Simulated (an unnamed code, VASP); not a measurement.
# In2S: VASP beside the unnamed code, part 2 of 2

Wanted: the spread between two codes on one cell, functional and k mesh. The cell is generated by rule, not measured, and may not be a known phase. The cell is taken from a series of runs on this material, whose earlier steps may have relaxed, scaled, displaced or heated it; both programs get it as it stands.

VASP 6.6.1 and the unnamed code.

So far. Step 2 (VASP: single point, PBEsol, pair 1): The run ends at a pressure of -1.03 GPa, with forces up to 0.99 eV/Å. Step 3 (unnamed code: single point, PBEsol, pair 1): The run ends at a pressure of -1.00 GPa, with forces up to 0.99 eV/Å.

## Step 5: VASP: single point, PBEsol, pair 2

Level of this step: PBEsol; plane waves and PAW (S, In_d); invented cell (VASP).

A single point takes one fixed geometry, so differences don't come from the geometry; what else differs is listed under the comparison.

INCAR

```
SYSTEM = In2S
PREC = Accurate
ENCUT = 500
EDIFF = 1E-06
NELM = 120
ISMEAR = 1
SIGMA = 0.2
LREAL = .FALSE.
ALGO = Normal
GGA = PS
NBANDS = 79
LORBIT = 11
LWAVE = .FALSE.
LCHARG = .FALSE.
ISIF = 2
LASPH = .TRUE.
GGA_COMPAT = .FALSE.
KPAR = 2
```

POSCAR

```
In2S
1.0
   -6.2898146533      0.0000000000      0.0000000000
    0.0000000000     -6.2898146533     -6.2898146533
    0.0000000000     -6.2898146533      6.2898146533
S In
4 8
Direct
    0.0000000000      0.0476961590      0.0476961590
    0.0000000000      0.4523038410      0.4523038410
    0.5000000000      0.0476961590      0.4523038410
    0.5000000000      0.4523038410      0.0476961590
    0.7500000000      0.2500000000      0.5082589969
    0.7500000000      0.7500000000      0.9917410031
    0.2500000000      0.9917410031      0.2500000000
    0.2500000000      0.5082589969      0.7500000000
    0.2500000000      0.9917410031      0.7500000000
    0.2500000000      0.5082589969      0.2500000000
    0.7500000000      0.7500000000      0.5082589969
    0.7500000000      0.2500000000      0.9917410031
```

KPOINTS

```
Automatic mesh
0
Gamma
6 4 4
0 0 0
```

The projector-augmented-wave data sets are S and In_d (PBE family, release 64).

The run is started by

```bash
> mpirun -np 2 vasp_std
```

Numbers of over 12 decimals in the logs are rounded to 6 here.

The log of the run:

```text
[banner, memory and clock lines left out]
running    2 mpi-ranks, on    1 nodes
[...]
[... a notice as in an earlier step ...]

 LDA part: xc-table for (Slater+PW92), standard interpolation
 POSCAR, INCAR and KPOINTS ok, starting setup
[...]
entering main loop
       N       E                     dE             d eps       ncg     rms          rms(c)
DAV:   1     0.128056225362E+04    0.12806E+04   -0.54549E+04  3792   0.167E+03
DAV:   2     0.163495403847E+03   -0.11171E+04   -0.10854E+04  3800   0.448E+02
DAV:   3    -0.208038752878E+02   -0.18430E+03   -0.17582E+03  4477   0.197E+02
DAV:   4    -0.389345919730E+02   -0.18131E+02   -0.17596E+02  4584   0.577E+01
[...]
DAV:  14    -0.369540286172E+02   -0.46911E-05   -0.20529E-05  4906   0.203E-02    0.112E-02
DAV:  15    -0.369540297613E+02   -0.11441E-05   -0.15443E-06  3161   0.562E-03    0.518E-03
DAV:  16    -0.369540300860E+02   -0.32470E-06   -0.41909E-07  2569   0.380E-03
   1 F= -.36954030E+02 E0= -.36948416E+02  d E =-.168413E-01
```

From OUTCAR (step 5):

```text
  Total       -2.0024761     -3.2968055     -3.2968055      0.0000000      0.0000000     -0.0000000
  in kB       -6.4466542    -10.6135427    -10.6135427      0.0000000      0.0000000     -0.0000000
  external PRESSURE =      -9.2245798 kB  Pullay stress =       0.0000000 kB

 POSITION                                       TOTAL-FORCE (eV/Angst)
 -----------------------------------------------------------------------------------
      0.00000     -0.60000      0.00000        -0.000000     -0.131224      0.000000
      0.00000     -5.68981      0.00000         0.000000      0.131224      0.000000
     -3.14491     -3.14491      2.54491        -0.000000      0.000000     -0.131224
     -3.14491     -3.14491     -2.54491        -0.000000      0.000000      0.131224
     -4.71736     -4.76931      1.62440        -0.000000     -0.778367      0.778367
     -4.71736    -10.95523      1.52051        -0.000000      0.039598     -0.039598
     -1.57245     -7.81032     -4.66541        -0.000000      0.778367      0.778367
     -1.57245     -7.91422      1.52051        -0.000000     -0.039598     -0.039598
     -1.57245    -10.95523     -1.52051         0.000000      0.039598      0.039598
     -1.57245     -4.76931     -1.62440         0.000000     -0.778367     -0.778367
     -4.71736     -7.91422     -1.52051         0.000000     -0.039598      0.039598
     -4.71736     -7.81032      4.66541         0.000000      0.778367     -0.778367
 -----------------------------------------------------------------------------------
    total drift:                               -0.000000      0.000000     -0.000000

  FREE ENERGIE OF THE ION-ELECTRON SYSTEM (eV)
  ---------------------------------------------------
  free  energy   TOTEN  =       -36.9540300860 eV

  energy  without entropy=      -36.9371887839  energy(sigma->0) =      -36.94841632

[... 2 parts as in an earlier step ...]

[... 1 further part left out ...]
[key lines of the parts left out:]
E-fermi :   2.5580
```

The run ends at a pressure of -0.92 GPa, with forces up to 1.1 eV/Å.

## Step 6: unnamed code: single point, PBEsol, pair 2

The same cell, functional, mesh and smearing now go to the unnamed code, which takes its cutoff from its data sets.

The cell is taken from a series of runs on this material, whose earlier steps may have relaxed, scaled, displaced or heated it; both programs get it as it stands.

input.yaml

```yaml
crystal:
  lattice:
    - [-6.2898146533, 0.0, 0.0]
    - [0.0, -6.2898146533, -6.2898146533]
    - [0.0, -6.2898146533, 6.2898146533]
  atoms:
    - { symbol: S, position: [0.0, 0.047696159, 0.047696159] }
    - { symbol: S, position: [0.0, 0.452303841, 0.452303841] }
    - { symbol: S, position: [0.5, 0.047696159, 0.452303841] }
    - { symbol: S, position: [0.5, 0.452303841, 0.047696159] }
    - { symbol: In, position: [0.75, 0.25, 0.5082589969] }
    - { symbol: In, position: [0.75, 0.75, -0.0082589969] }
    - { symbol: In, position: [0.25, 0.9917410031, 0.25] }
    - { symbol: In, position: [0.25, 0.5082589969, 0.75] }
    - { symbol: In, position: [0.25, 0.9917410031, 0.75] }
    - { symbol: In, position: [0.25, 0.5082589969, 0.25] }
    - { symbol: In, position: [0.75, 0.75, 0.5082589969] }
    - { symbol: In, position: [0.75, 0.25, -0.0082589969] }
kpoints:
  mp_grid: { grid: [6, 4, 4] }
hamiltonian:
  xc: pbesol
scf:
  occupations: { method: methfessel_paxton, width: 0.2 }
output:
  forces: true
  stress: true
  eigenvalues: true
```

The run is started by

```bash
> dft run input.yaml --threads 8 --pin off --max-ram 14336MiB --backend cpu --events-out ev --progress --plain --runs-dir out
```

The log of the run:

```text
[...]
Crystal: 12 atoms, lattice volume = 497.672 Å³
Basis set: ecut = 420 eV, 9757 PW (Γ), exchange–correlation on 90×120×120 points (8 copies of the dense FFT grid, shifted against one another)
Bands: 77, of which v1, the nominal top of the filled ones, is band 64 counted from 1 (63 counted from 0)
Symmetry: 8 space group operations
[...]
k-points: 24 of 96
[...]
k-point 0: bands = [... 60 lower, 2.0047, 3.1643, 3.5256, 3.5256, 3.7509, 4.1614, 5.3021, 5.3021, ... 9 higher]
  k-point 1: bands = [... 60 lower, 2.1276, 3.2447, 3.2776, 3.4404, 3.9640, 4.1890, 4.6915, 4.9256, ... 9 higher]
  k-point 2: bands = [... 60 lower, 2.3505, 2.9628, 3.1332, 3.8103, 4.0221, 4.0999, 4.4516, 4.5827, ... 9 higher]
  k-point 23: bands = [... 60 lower, 1.7568, 3.3911, 3.3911, 3.5959, 4.3800, 4.3800, 4.9939, 5.0378, ... 9 higher]
[key lines of the parts left out:]
SCF converged after 8 iterations
Free energy (F): -47738.425859 eV
Fermi energy:    3.908195 eV
P = ⅓ Tr σ = -0.8895 GPa (-8.895 kbar)
```

Wall time 12 s (8 threads of Arm Neoverse V2, shared host); peak memory 1.9 GiB.

The run ends at a pressure of -0.89 GPa, with forces up to 1.1 eV/Å.

## Step 7: Comparison

The two programs side by side:

| quantity | unnamed code | VASP | difference |
| --- | --- | --- | --- |
| pressure (GPa) | -0.89 | -0.92 | +0.03 |

Forces on 8 of the 12 atoms, those with the largest forces and the largest differences (eV/Å; atoms numbered as in POSCAR):

| atom | unnamed code x, y, z | VASP x, y, z |
| --- | --- | --- |
| S1 | 0.000, -0.124, 0.000 | 0.000, -0.131, 0.000 |
| S2 | 0.000, 0.124, 0.000 | 0.000, 0.131, 0.000 |
| S3 | 0.000, 0.000, -0.124 | 0.000, 0.000, -0.131 |
| S4 | 0.000, 0.000, 0.124 | 0.000, 0.000, 0.131 |
| In5 | 0.000, -0.778, 0.778 | 0.000, -0.778, 0.778 |
| In7 | 0.000, 0.778, 0.778 | 0.000, 0.778, 0.778 |
| In10 | 0.000, -0.778, -0.778 | 0.000, -0.778, -0.778 |
| In12 | 0.000, 0.778, -0.778 | 0.000, 0.778, -0.778 |

The forces differ by 2.3 meV/Å r.m.s., which is 0.6 % of the r.m.s. force of 0.370 eV/Å (both taken over all components).

## Step 8: unnamed code: single point, PBEsol, pair 3

A single point takes one fixed geometry, so differences don't come from the geometry; what else differs is listed under the comparison.

The cell is taken from a series of runs on this material, whose earlier steps may have relaxed, scaled, displaced or heated it; both programs get it as it stands.

input.yaml

```yaml
crystal:
  lattice:
    - [6.2898146533, 0.0, 0.0]
    - [0.0, 6.2898146533, 0.0]
    - [0.0, 0.0, 12.5796293066]
  atoms:
    - { symbol: S, position: [0.0, 0.0063594879, 0.5] }
    - { symbol: S, position: [0.0, -0.0063594879, 0.0] }
    - { symbol: S, position: [0.5063594879, 0.5, 0.25] }
    - { symbol: S, position: [0.4936405121, 0.5, 0.75] }
    - { symbol: In, position: [0.2495738776, 0.2504261224, 0.125] }
    - { symbol: In, position: [0.2504261224, 0.2495738776, 0.625] }
    - { symbol: In, position: [0.7495738776, 0.7504261224, 0.125] }
    - { symbol: In, position: [0.7504261224, 0.7495738776, 0.625] }
    - { symbol: In, position: [0.7495738776, 0.2495738776, 0.375] }
    - { symbol: In, position: [0.7504261224, 0.2504261224, 0.875] }
    - { symbol: In, position: [0.2495738776, 0.7495738776, 0.375] }
    - { symbol: In, position: [0.2504261224, 0.7504261224, 0.875] }
kpoints:
  mp_grid: { grid: [6, 6, 4] }
hamiltonian:
  xc: pbesol
scf:
  occupations: { method: methfessel_paxton, width: 0.2 }
output:
  forces: true
  stress: true
  eigenvalues: true
```

The log of the run:

```text
[...]
Crystal: 12 atoms, lattice volume = 497.672 Å³
Basis set: ecut = 420 eV, 9863 PW (Γ), exchange–correlation on 90×90×180 points (8 copies of the dense FFT grid, shifted against one another)
Bands: 77, of which v1, the nominal top of the filled ones, is band 64 counted from 1 (63 counted from 0)
Symmetry: 8 space group operations
[...]
k-point 0: bands = [... 60 lower, 3.0949, 3.4576, 3.4935, 3.8531, 3.8531, 3.8842, 4.0602, 4.0602, ... 9 higher]
  k-point 1: bands = [... 60 lower, 3.2344, 3.4926, 3.5375, 3.6219, 3.7827, 3.7941, 3.8096, 4.2612, ... 9 higher]
  k-point 2: bands = [... 60 lower, 3.3604, 3.3604, 3.6449, 3.6449, 3.6581, 3.6581, 3.7018, 3.7018, ... 9 higher]
  k-point 29: bands = [... 60 lower, 3.3675, 3.3675, 3.3803, 3.3803, 4.3098, 4.3098, 4.3174, 4.3174, ... 9 higher]
[key lines of the parts left out:]
SCF converged after 9 iterations
Free energy (F): -47737.157465 eV
Fermi energy:    3.622641 eV
P = ⅓ Tr σ = -0.0112 GPa (-0.112 kbar)
```

Elapsed: 16 s, on 8 threads of Arm Neoverse V2, shared host; peak memory 2 GiB.

The run ends at a pressure of -0.01 GPa, with forces up to 0.20 eV/Å.

## Step 9: VASP: single point, PBEsol, pair 3

The same cell, functional, mesh and smearing now go to VASP, with its own data sets.

INCAR is that of step 5.

POSCAR

```
In2S
1.0
    6.2898146533      0.0000000000      0.0000000000
    0.0000000000      6.2898146533      0.0000000000
    0.0000000000      0.0000000000     12.5796293066
S In
4 8
Direct
    0.0000000000      0.0063594879      0.5000000000
    0.0000000000      0.9936405121      1.0000000000
    0.5063594879      0.5000000000      0.2500000000
    0.4936405121      0.5000000000      0.7500000000
    0.2495738776      0.2504261224      0.1250000000
    0.2504261224      0.2495738776      0.6250000000
    0.7495738776      0.7504261224      0.1250000000
    0.7504261224      0.7495738776      0.6250000000
    0.7495738776      0.2495738776      0.3750000000
    0.7504261224      0.2504261224      0.8750000000
    0.2495738776      0.7495738776      0.3750000000
    0.2504261224      0.7504261224      0.8750000000
```

KPOINTS

```
Automatic mesh
0
Gamma
6 6 4
0 0 0
```

The run is started by

```bash
> mpirun -np 2 vasp_std
```

The log of the run:

```text
[... set-up lines as in an earlier step ...]
 entering main loop
       N       E                     dE             d eps       ncg     rms          rms(c)
DAV:   1     0.127880774729E+04    0.12788E+04   -0.54514E+04  4740   0.167E+03
DAV:   2     0.162284047795E+03   -0.11165E+04   -0.10854E+04  4748   0.448E+02
DAV:   3    -0.198244627493E+02   -0.18211E+03   -0.17262E+03  5607   0.195E+02
DAV:   4    -0.393024338728E+02   -0.19478E+02   -0.18526E+02  5696   0.574E+01
[...]
DAV:  15    -0.356799855447E+02    0.12444E-04   -0.15495E-05  4805   0.144E-02    0.308E-02
DAV:  16    -0.356799774528E+02    0.80919E-05   -0.12719E-05  4716   0.110E-02    0.157E-02
DAV:  17    -0.356799767630E+02    0.68975E-06   -0.84363E-06  4669   0.833E-03
   1 F= -.35679977E+02 E0= -.35682547E+02  d E =0.771123E-02
```

OUTCAR, selected parts (step 9):

```text
  Total       -0.0302072     -0.0302072     -0.1090009      0.0000000      0.0000000     -0.0000000
  in kB       -0.0972471     -0.0972471     -0.3509112      0.0000000      0.0000000     -0.0000000
  external PRESSURE =      -0.1818018 kB  Pullay stress =       0.0000000 kB

 POSITION                                       TOTAL-FORCE (eV/Angst)
 -----------------------------------------------------------------------------------
      0.00000      0.04000      6.28981         0.000000      0.204812      0.000000
      0.00000      6.24981      0.00000         0.000000     -0.204812      0.000000
      3.18491      3.14491      3.14491         0.204812     -0.000000      0.000000
      3.10491      3.14491      9.43472        -0.204812     -0.000000      0.000000
      1.56977      1.57513      1.57245        -0.045339      0.045339     -0.000000
      1.57513      1.56977      7.86227         0.063112     -0.063112      0.000000
      4.71468      4.72004      1.57245        -0.063112      0.063112     -0.000000
      4.72004      4.71468      7.86227         0.045339     -0.045339      0.000000
      4.71468      1.56977      4.71736        -0.063112     -0.063112      0.000000
      4.72004      1.57513     11.00718         0.045339      0.045339      0.000000
      1.56977      4.71468      4.71736        -0.045339     -0.045339      0.000000
      1.57513      4.72004     11.00718         0.063112      0.063112      0.000000
 -----------------------------------------------------------------------------------
    total drift:                                0.000000     -0.000000      0.000000

  FREE ENERGIE OF THE ION-ELECTRON SYSTEM (eV)
  ---------------------------------------------------
  free  energy   TOTEN  =       -35.6799767630 eV

  energy  without entropy=      -35.6876879979  energy(sigma->0) =      -35.68254717

[... 3 further parts left out ...]
[key lines of the parts left out:]
E-fermi :   2.2699
```

The run ends at a pressure of -0.02 GPa, with forces up to 0.20 eV/Å.

## Step 10: Differences

Both answers:

| quantity | unnamed code | VASP | difference |
| --- | --- | --- | --- |
| pressure (GPa) | -0.01 | -0.02 | +0.01 |

Forces on 8 of the 12 atoms, those with the largest forces and the largest differences (eV/Å; atoms numbered as in POSCAR):

| atom | unnamed code x, y, z | VASP x, y, z |
| --- | --- | --- |
| S1 | 0.000, 0.205, 0.000 | 0.000, 0.205, 0.000 |
| S2 | 0.000, -0.205, 0.000 | 0.000, -0.205, 0.000 |
| S3 | 0.205, 0.000, 0.000 | 0.205, 0.000, 0.000 |
| S4 | -0.205, 0.000, 0.000 | -0.205, 0.000, 0.000 |
| In6 | 0.064, -0.064, 0.000 | 0.063, -0.063, 0.000 |
| In7 | -0.064, 0.064, 0.000 | -0.063, 0.063, 0.000 |
| In9 | -0.064, -0.064, 0.000 | -0.063, -0.063, 0.000 |
| In12 | 0.064, 0.064, 0.000 | 0.063, 0.063, 0.000 |

The forces differ by 0.5 meV/Å r.m.s., which is 0.6 % of the r.m.s. force of 0.077 eV/Å (both taken over all components).

## Step 11: Outcome

| Item | Value |
| --- | --- |
| r.m.s. force difference (single point, PBEsol, pair 1) | 0.42 % of the r.m.s. force |
| r.m.s. force difference (single point, PBEsol, pair 2) | 0.63 % of the r.m.s. force |
| r.m.s. force difference (single point, PBEsol, pair 3) | 0.45 meV/Å |

**Reading.** The r.m.s. force difference is 0.63 % of the r.m.s. force (single point, PBEsol, pair 2), within the 3 % picked in this series as the mark of a large difference. 2 further pairs of this series are not shown here. How closely two codes agree says nothing of how well the functional describes the real material.

[Lines on the potential files, build, host, timing and source positions are cut from VASP's logs without a mark.]

[Logs are printed without paths, hosts, clocks, repeated set-up lines and the standing remarks that a program may print on its own settings, such as how far it seeks lower states.]

[Hosts, paths, dates, database ids (printed as entryN), source tags and the programs' standing remarks are cut or masked in the printed files.]

[VASP runs that did not converge can be left out without a line of their own.]
